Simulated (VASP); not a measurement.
# OsI4 (C2) in VASP: single point with PBEsol

Aim: the single point of OsI4 with PBEsol.

Everything below comes from runs of VASP 6.6.1. Logs are shortened: lines on timing, memory, paths and dates and some standing lists are left out, and cuts for length are marked.

**1. The cell of the first run**

Symmetry: C2, No. 5, monoclinic system. The conventional cell has a = 13.741 Å, b = 7.172 Å, c = 7.537 Å, α = 90.00°, β = 117.90°, γ = 90.00°. Within 3.4 Å of I (site symmetry 1) lie 1 Os at 2.57 Å. Within 3.4 Å of I (site symmetry 1) lie 1 Os at 2.59 Å. Os (site symmetry 2) has 4 I at 2.57 to 2.59 Å within 3.4 Å.

**2. Single point, PBEsol**

Contents of POSCAR:

```
OsI4
1.0
    0.0000000000      7.1718162000      0.0000000000
    6.8703459700     -3.5859076100      0.0000000000
    3.5266769400      0.0000000000     -6.6607287100
I Os
4 1
Direct
    0.3400000000      0.2600000000      0.0700000000
    0.0800000000      0.7400000000      0.9300000000
    0.9000000000      0.2200000000      0.6900000000
    0.6800000000      0.7800000000      0.3100000000
    0.0000000000      0.0000000000      0.0000000000
```

Contents of INCAR.step1:

```
SYSTEM = OsI4
PREC = Accurate ; ENCUT = 520
EDIFF = 1E-6 ; ISMEAR = -1
SIGMA = 0.1 ; LREAL = .False.
LASPH = .True. ; NELM = 100
ALGO = Normal ; ISIF = 2
LWAVE = .False. ; LCHARG = .True.
LMAXMIX = 4 ; GGA = PS
NBANDS = 26
```

Contents of KPOINTS.step1:

```
regular mesh
0
Gamma
  6 6 5
  0 0 0
```

Contents of INCAR.step2:

```
SYSTEM = OsI4
PREC = Accurate ; ENCUT = 520
EDIFF = 1E-6 ; ISMEAR = -5
SIGMA = 0.1 ; LREAL = .False.
LASPH = .True. ; NELM = 100
ALGO = Normal ; ISIF = 2
LWAVE = .False. ; LCHARG = .False.
LMAXMIX = 4 ; GGA = PS
LORBIT = 10 ; NEDOS = 2001
ICHARG = 11
```

Contents of KPOINTS.step2:

```
regular mesh
0
Gamma
  9 9 8
  0 0 0
```

Potentials or basis: VASP PAW PBE potentials, release 64 (I, Os).

Started as:

```console
> cat potpaw_PBE.64/I/POTCAR potpaw_PBE.64/Os/POTCAR > POTCAR
> cp INCAR.step1 INCAR
> cp KPOINTS.step1 KPOINTS
> mpirun -np 1 vasp_std > vasp.out
> cp INCAR.step2 INCAR
> cp KPOINTS.step2 KPOINTS
> mpirun -np 1 vasp_std > vasp.out
```

OUTCAR:

```text
SYSTEM = OsI4
   PREC = Accurate
   ENCUT = 520
   EDIFF = 1E-6
   ISMEAR = -5
   LREAL = .False.
   LASPH = .True.
   NELM = 100
   ISIF = 2
   GGA = PS
   LORBIT = 10
   ICHARG = 11

 ion  position               nearest neighbor table
   1  0.340  0.260  0.070-   5 2.57
   2  0.080  0.740  0.930-   5 2.57
   3  0.900  0.220  0.690-   5 2.59
   4  0.680  0.780  0.310-   5 2.59
   5  0.000  0.000  0.000-   2 2.57   1 2.57   3 2.59   4 2.59

  LATTYP: Found a base centered monoclinic cell.
 ALAT       =    13.7406919400
 B/A-ratio  =     0.5219399599
 C/A-ratio  =     0.5484993349
 COS(beta)  =    -0.4679300863

  Lattice vectors:

 A1 = (  -6.8703459700,  -3.5859085900,   0.0000000000)
 A2 = (  -6.8703459700,   3.5859076100,   0.0000000000)
 A3 = (   3.5266769400,   0.0000000000,  -6.6607287100)

Analysis of symmetry for initial positions (statically):
=====================================================================
 Subroutine PRICEL returns:
 Original cell was already a primitive cell.

 Routine SETGRP: Setting up the symmetry group for a
 base centered monoclinic supercell.

 Subroutine GETGRP returns: Found  2 space group operations
 (whereof  2 operations were pure point group operations)
 out of a pool of  4 trial point group operations.

The static configuration has the point symmetry C_2 .

Analysis of symmetry for dynamics (positions and initial velocities):
=====================================================================
 Subroutine PRICEL returns:
 Original cell was already a primitive cell.

 Routine SETGRP: Setting up the symmetry group for a
 base centered monoclinic supercell.

 Subroutine GETGRP returns: Found  2 space group operations
 (whereof  2 operations were pure point group operations)
 out of a pool of  4 trial point group operations.

The dynamic configuration has the point symmetry C_2 .

 Subroutine INISYM returns: Found  2 space group operations
 (whereof  2 operations are pure point group operations),
 and found     1 'primitive' translations

----------------------------------------------------------------------------------------

                                     Primitive cell

  volume of cell :     328.1931

  direct lattice vectors                    reciprocal lattice vectors
[... 99 lines left out ...]
   IBRION =     -1    ionic relax: 0-MD 1-quasi-New 2-CG
   NFREE  =      0    steps in history (QN), initial steepest desc. (CG)
   ISIF   =      2    stress and relaxation
   ISYM   =      2    0-nonsym 1-usesym 2-fastsym
   POTIM  = 0.5000    time-step for ionic-motion
   TEBEG  =    0.0;   TEEND  =   0.0 temperature during run
   PSTRESS=    0.0 pullay stress
   NELECT =      36.0000    total number of electrons
   NUPDOWN=      -1.0000    fix difference up-down
   EMIN   =  10.00;   EMAX   =-10.00  energy-range for DOS
   EFERMI =   0.00;   METHOD = LEGACY
   ISMEAR =    -5;   SIGMA  =   0.10  broadening in eV -4-tet -1-fermi 0-gaus
   EFERMI_NEDOS =   21; number of points for ismear=-14 and -15
   IALGO  =     38    algorithm
   IMIX   =      4    mixing-type and parameters
     AMIX     =   0.40;   BMIX     =  1.00
     AMIX_MAG =   1.60;   BMIX_MAG =  1.00
  volume/ion in A,a.u.               =      65.64       442.95
  Fermi-wavevector in a.u.,A,eV,Ry     =   0.783669  1.480919  8.355836  0.614137
  Thomas-Fermi vector in A             =   1.887644
   LORBIT       =     10    0 simple, 1 ext, 2 COOP (PROOUT), +10 PAW based schemes
   GGA     = PS    functional components
   LHFCALC =     F    Hartree Fock is set to
   AEXX    =    0.0000 exact exchange contribution
   IVDW    =     0    specifies the selected vdW correction
   LEPSILON=     F    determine dielectric tensor
   LRPA    =     F    only Hartree local field effects (RPA)
 non-spin polarized calculation
 Fermi weights with tetrahedron method with Bloechl corrections
  energy-cutoff  :      520.00
  volume of cell :      328.19
 maximum number of plane-waves:      8871
 NGX is ok and might be reduce to    54

 number of electron      35.9999999 magnetization

 Free energy of the ion-electron system (eV)
  ---------------------------------------------------
  ext. energy  EPLUGINS =         0.00000000
  ---------------------------------------------------
  free energy    TOTEN  =       -16.78823013 eV

  energy without entropy =      -16.78823013  energy(sigma->0) =      -16.78823013

 E-fermi :  -0.3828     XC(G=0):  -6.0417

 val. band max:       -0.3829063445   @ k =  -0.4444   0.2222   0.5000
 cond. band min:       0.0912281031   @ k =   0.0000   0.0000   0.5000
 fundamental gap:      0.4741344476
 Fermi energy:        -0.3828158168

 k-point     1 :       0.0000    0.0000    0.0000
  band No.  band energies     occupation
      1     -13.1942      2.00000
      2     -12.8182      2.00000
      3     -12.8159      2.00000
      4     -12.7801      2.00000
      5      -5.0137      2.00000
      6      -4.1076      2.00000
[... 589 lines left out ...]
     21       0.1998      0.00000
     22       4.0015      0.00000

 [... further k-points ...]
[... 5 lines left out ...]
  --------------------------------------------------------------------------------------
  -------------------------------------------------------------------------------------
  Total       -3.8644292     -4.3561865     -4.3828236     -0.0000003     -0.0000002      0.0890661
  in kB      -18.8654180    -21.2660848    -21.3961224     -0.0000013     -0.0000008      0.4348041
  external PRESSURE =     -20.5092084 kB  Pullay stress =       0.0000000 kB

 VOLUME and BASIS-vectors are now :
 -----------------------------------------------------------------------------
  energy-cutoff  :      520.00
  volume of cell :      328.19
      direct lattice vectors                 reciprocal lattice vectors
     0.000000000  7.171816200  0.000000000     0.072776529  0.139434694  0.038533217
     6.870345970 -3.585907610  0.000000000     0.145553078  0.000000000  0.077066445
     3.526676940  0.000000000 -6.660728710     0.000000000  0.000000000 -0.150133723

 POSITION                                       TOTAL-FORCE (eV/Angst)
 -----------------------------------------------------------------------------------
      2.03316      1.50608     -0.46625        -0.781209     -0.615997      0.218489
      8.36387     -2.07983     -6.19448         0.781209     -0.615997     -0.218489
      3.94488      5.66573     -4.59590        -0.156882      0.694144     -0.953952
      6.45214      2.07983     -2.06483         0.156882      0.694144      0.953952
      0.00000      0.00000      0.00000         0.000000     -0.156293      0.000000
 -----------------------------------------------------------------------------------
    total drift:                                0.000001     -0.000393     -0.000002

  FREE ENERGIE OF THE ION-ELECTRON SYSTEM (eV)
  ---------------------------------------------------
  free  energy   TOTEN  =       -16.7882301350 eV

  energy  without entropy=      -16.7882301350  energy(sigma->0) =      -16.78823013

 total charge

# of ion       s       p       d       tot
------------------------------------------
    1        1.512   2.704   0.029   4.244
    2        1.512   2.704   0.029   4.244
    3        1.511   2.704   0.027   4.242
    4        1.511   2.704   0.027   4.242
    5        0.546   0.406   6.012   6.964
--------------------------------------------------
tot          6.592  11.221   6.124  23.937
```

OUTCAR.step1:

```text
SYSTEM = OsI4
   PREC = Accurate
   ENCUT = 520
   EDIFF = 1E-6
   ISMEAR = -1
   LREAL = .False.
   LASPH = .True.
[... 931 lines left out ...]
      3.94488      5.66573     -4.59590        -0.156207      0.669486     -0.924400
      6.45214      2.07983     -2.06483         0.156207      0.669486      0.924400
      0.00000      0.00000      0.00000         0.000000     -0.153361      0.000000
 -----------------------------------------------------------------------------------
    total drift:                                0.000001     -0.000334     -0.000002

  FREE ENERGIE OF THE ION-ELECTRON SYSTEM (eV)
  ---------------------------------------------------
  free  energy   TOTEN  =       -16.8168307364 eV

  energy  without entropy=      -16.6944354173  energy(sigma->0) =      -16.75563308
```

OSZICAR.step1:

```text
N       E                     dE             d eps       ncg     rms          rms(c)
DAV:   1     0.218343334025E+03    0.21834E+03   -0.12415E+04  2860   0.105E+03
DAV:   2     0.565801802917E+01   -0.21269E+03   -0.20664E+03  4194   0.196E+02
DAV:   3    -0.171031610854E+02   -0.22761E+02   -0.22558E+02  3422   0.667E+01
DAV:   4    -0.177160915980E+02   -0.61293E+00   -0.61225E+00  4112   0.128E+01
DAV:   5    -0.177222320984E+02   -0.61405E-02   -0.61399E-02  3540   0.149E+00    0.137E+01
DAV:   6    -0.173246562192E+02    0.39758E+00   -0.37177E+00  4348   0.141E+01    0.793E+00
DAV:   7    -0.168870322707E+02    0.43762E+00   -0.15219E+00  3876   0.108E+01    0.494E+00
DAV:   8    -0.168258721222E+02    0.61160E-01   -0.17607E-01  3020   0.222E+00    0.103E+00
DAV:   9    -0.168156963157E+02    0.10176E-01   -0.33519E-02  4358   0.119E+00    0.393E-01
DAV:  10    -0.168163897573E+02   -0.69344E-03   -0.47478E-03  3140   0.414E-01    0.110E-01
DAV:  11    -0.168166390974E+02   -0.24934E-03   -0.27724E-04  3206   0.129E-01    0.545E-02
DAV:  12    -0.168167888225E+02   -0.14973E-03   -0.18708E-04  3190   0.798E-02    0.368E-02
DAV:  13    -0.168168176176E+02   -0.28795E-04   -0.27132E-05  3370   0.300E-02    0.300E-02
DAV:  14    -0.168168284659E+02   -0.10848E-04   -0.13376E-05  3098   0.210E-02    0.787E-03
DAV:  15    -0.168168305199E+02   -0.20541E-05   -0.21488E-06  2820   0.853E-03    0.497E-03
DAV:  16    -0.168168307364E+02   -0.21648E-06   -0.31509E-07  2430   0.409E-03
   1 F= -.16816831E+02 E0= -.16755633E+02  d E =-.122395E+00
```

It took 11 min on 1 thread of Intel Xeon 6975P-C (Granite Rapids), shared host; peak memory 1.3 GiB.

What came out:

```
Valence electrons inside the program's atomic spheres : I 4.24; Os 6.96
```

Levels at points of the mesh, in eV from the valence-band top:
```csv
k point,band 16,band 17,band 18,band 19,band 20,band 21
"(0.00, 0.00, 0.00)",-1.66,-0.22,-0.13,0.67,0.70,0.71
"(0.00, 0.00, 0.50)",-1.55,-0.20,-0.07,0.47,0.62,0.65
```

Caveat: the PAW data sets were made with another functional, which shifts forces and pressure a little; spin-orbit coupling is left out, which moves the levels of the heavy elements; this functional lacks dispersion, which binds layers or chains, so the pressure and a relaxed spacing across them are unreliable.
